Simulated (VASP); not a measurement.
All values below come from PBE GGA, VASP's PBE PAW potentials (set 64) (plane waves; VASP).

A VASP calculation is set up with these files.

**POSCAR**
```
Na2S
4.6018920
  0.0000000000   0.7071067726   0.7071067726
  0.7071067726   0.0000000000   0.7071067726
  0.7071067726   0.7071067726   0.0000000000
Na S
2 1
Direct
  0.2500000000   0.2500000000   0.2500000000
  0.7500000000   0.7500000000   0.7500000000
  0.0000000000   0.0000000000   0.0000000000
```

INCAR:
```
! general
SYSTEM  =  Na2S
PREC    =  Accurate
ENCUT   =  300
LREAL   =  .False.
LASPH   =  .True.

! electronic loop
EDIFF   =  1E-01
NELM    =  100
ALGO    =  Normal

! smearing
ISMEAR  =  0
SIGMA   =  0.01

! functional
GGA     =  PE

! ions
ISIF    =  2

! output
LWAVE   =  .False.
LCHARG  =  .False.
```

**KPOINTS**
```
Automatic mesh
0
Gamma
7 7 7
0 0 0
```

POTCAR, in this order: Na_pv S (PBE.64 set). Program: vasp_std.

At this cut-off the stress carries a Pulay error, which pulls relaxed volumes low.

Task: Estimate the energy per atom (σ→0), pressure, band gap (on the k-mesh).

Result: 
```yaml
energy per atom (σ→0): -3.320 eV/atom
band gap (on the k-mesh): 2.44 eV
pressure: 3.20 GPa
```

File OSZICAR:
```
...
DAV:   1     0.122026324003E+03    0.12203E+03   -0.83356E+03   576   0.108E+03
DAV:   2    -0.215631486708E+01   -0.12418E+03   -0.12196E+03   626   0.310E+02
DAV:   3    -0.107062908140E+02   -0.85500E+01   -0.85230E+01   686   0.867E+01
DAV:   4    -0.108145738015E+02   -0.10828E+00   -0.10824E+00   692   0.106E+01
DAV:   5    -0.108164137290E+02   -0.18399E-02   -0.18398E-02   424   0.144E+00    0.376E+00
DAV:   6    -0.100139701096E+02    0.80244E+00   -0.17537E+00   620   0.673E+00    0.304E+00
DAV:   7    -0.995995113070E+01    0.54019E-01   -0.24577E-01   590   0.253E+00
   1 F= -.99599511E+01 E0= -.99599511E+01  d E =-.604776E-22
```

The structure comes from a computed database's Na2S entry; how it stands against other phases isn't given here. The cell was not relaxed at this level. The run is one of a series of settings, and its EDIFF is coarse on purpose (1E-01 against 1E-6 in the base run). The SCF loop stopped while the total energy still moved by about 0.05 eV per step, so the energy, pressure and gap aren't tightly converged.
